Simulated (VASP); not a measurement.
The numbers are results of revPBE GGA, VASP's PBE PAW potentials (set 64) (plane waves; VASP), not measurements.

Input for VASP

### KPOINTS
```
Automatic mesh
0
Gamma
8 8 8
0 0 0
```

**INCAR**
```
SYSTEM  =  EuO
PREC  =  Accurate; ENCUT  =  520; LREAL  =  F
LASPH  =  T
EDIFF  =  1E-6; NELM  =  100; ALGO  =  Normal
LMAXMIX  =  6
ISMEAR  =  0; SIGMA  =  0.05
GGA  =  RE
IBRION  =  2; NSW  =  60; ISIF  =  3
EDIFFG  =  -0.01
LWAVE  =  F; LCHARG  =  F
```

File POSCAR:
```
EuO
1
    0.0000000000     2.5100718439     2.5100718439
    2.5100718439    -0.0000000000     2.5100718439
    2.5100718439     2.5100718439    -0.0000000000
Eu O
1 1
Direct
  0.0000000000   0.0000000000   0.0000000000
  0.5000000000   0.5000000000   0.5000000000
```

POTCAR, in this order: Eu_2 O (PBE.64 set). Program: vasp_std.

Q: What will the output report for the number of irreducible k-points (NKPTS), largest plane-wave count, number of space-group operations, FFT grid (NGX, NGY, NGZ)?

A: 
* **number of irreducible k-points (NKPTS)**: 29
* **largest plane-wave count**: 877
* **number of space-group operations**: 48
* **FFT grid (NGX, NGY, NGZ)**: 28 × 28 × 28

The compound is EuO in the rock salt structure. It was relaxed first, which changed the volume by -7 %. The start is the result of an earlier pass. The 4f electrons are frozen in the core of the lanthanide potential, so 4f levels, which can set the real gap, and their magnetism are missing.
